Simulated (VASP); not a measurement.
Computed with PBEsol GGA, VASP's PBE PAW potentials (set 64) (plane waves; VASP).

Input for VASP

**INCAR**
```
ALGO = Normal
EDIFF = 1E-6
ENCUT = 300
GGA = PS
ISIF = 2
ISMEAR = 0
LASPH = .TRUE.
LCHARG = .FALSE.
LMAXMIX = 4
LREAL = .FALSE.
LWAVE = .FALSE.
NELM = 100
PREC = Accurate
SIGMA = 0.01
SYSTEM = K3Sb
```

**KPOINTS**
```
K-points
0
gamma
 7 7 7
```

POSCAR:
```
K3Sb
1
    0.0000000000     4.2275650000     4.2275650000
    4.2275650000     0.0000000000     4.2275650000
    4.2275650000     4.2275650000     0.0000000000
K Sb
3 1
Direct
  0.5000000000   0.5000000000   0.5000000000
  0.7500000000   0.7500000000   0.7500000000
  0.2500000000   0.2500000000   0.2500000000
  0.0000000000   0.0000000000   0.0000000000
```

POTCAR, in this order: K_sv Sb (PBE.64 set). Program: vasp_std.

Output

File OSZICAR:
```
       N       E                     dE             d eps       ncg     rms          rms(c)
DAV:   1     0.165409229606E+03    0.16541E+03   -0.10889E+04   816   0.897E+02
DAV:   2     0.346654991747E+01   -0.16194E+03   -0.15661E+03   928   0.287E+02
DAV:   3    -0.982004780522E+01   -0.13287E+02   -0.13193E+02  1268   0.656E+01
DAV:   4    -0.104507706801E+02   -0.63072E+00   -0.62670E+00  1116   0.133E+01
DAV:   5    -0.104691531314E+02   -0.18382E-01   -0.18380E-01  1176   0.214E+00    0.573E+00
DAV:   6    -0.964551430299E+01    0.82364E+00   -0.14622E+00   908   0.466E+00    0.491E+00
DAV:   7    -0.952183474155E+01    0.12368E+00   -0.73194E-01  1056   0.310E+00    0.317E+00
DAV:   8    -0.952862543505E+01   -0.67907E-02   -0.16768E-01  1220   0.191E+00    0.872E-01
DAV:   9    -0.952245760309E+01    0.61678E-02   -0.29603E-02   956   0.608E-01    0.214E-01
DAV:  10    -0.952287757824E+01   -0.41998E-03   -0.35058E-03  1252   0.206E-01    0.809E-02
DAV:  11    -0.952288223297E+01   -0.46547E-05   -0.10136E-04  1148   0.446E-02    0.386E-02
DAV:  12    -0.952288352149E+01   -0.12885E-05   -0.70214E-06  1028   0.187E-02    0.140E-02
DAV:  13    -0.952288395709E+01   -0.43559E-06   -0.72917E-07   636   0.569E-03
   1 F= -.95228840E+01 E0= -.95228840E+01  d E =-.108646E-32
```

OUTCAR:
```
------------------------ aborting loop because EDIFF is reached ----------------------------------------
  FORCE on cell =-STRESS in cart. coord.  units (eV):
  Direction    XX          YY          ZZ          XY          YZ          ZX
  --------------------------------------------------------------------------------------
  Total       -0.4007021     -0.4007021     -0.4007021     -0.0000000     -0.0000000      0.0000000
  in kB       -4.2484580     -4.2484580     -4.2484580     -0.0000000     -0.0000000      0.0000000
  external PRESSURE =      -4.2484580 kB  Pullay stress =       0.0000000 kB
  volume of cell :      151.11
      direct lattice vectors                 reciprocal lattice vectors
     0.000000000  4.227565000  4.227565000    -0.118271393  0.118271393  0.118271393
     4.227565000  0.000000000  4.227565000     0.118271393 -0.118271393  0.118271393
     4.227565000  4.227565000  0.000000000     0.118271393  0.118271393 -0.118271393
 POSITION                                       TOTAL-FORCE (eV/Angst)
 -----------------------------------------------------------------------------------
      4.22757      4.22757      4.22757        -0.000000      0.000000      0.000000
      6.34135      6.34135      6.34135        -0.000000     -0.000000     -0.000000
      2.11378      2.11378      2.11378         0.000000      0.000000     -0.000000
      0.00000      0.00000      0.00000        -0.000000      0.000000      0.000000
 -----------------------------------------------------------------------------------
    total drift:                                0.000000      0.000000      0.000000
  FREE ENERGIE OF THE ION-ELECTRON SYSTEM (eV)
  ---------------------------------------------------
  free  energy   TOTEN  =        -9.5228839571 eV

  energy  without entropy=       -9.5228839571  energy(sigma->0) =       -9.52288396
```
(Selected blocks of OUTCAR.)

At this cut-off the stress carries a Pulay error, which pulls relaxed volumes low.

The structure comes from a computed database's K3Sb entry (Fm-3m); how it stands against other phases isn't given here. The cell was not relaxed at this level.
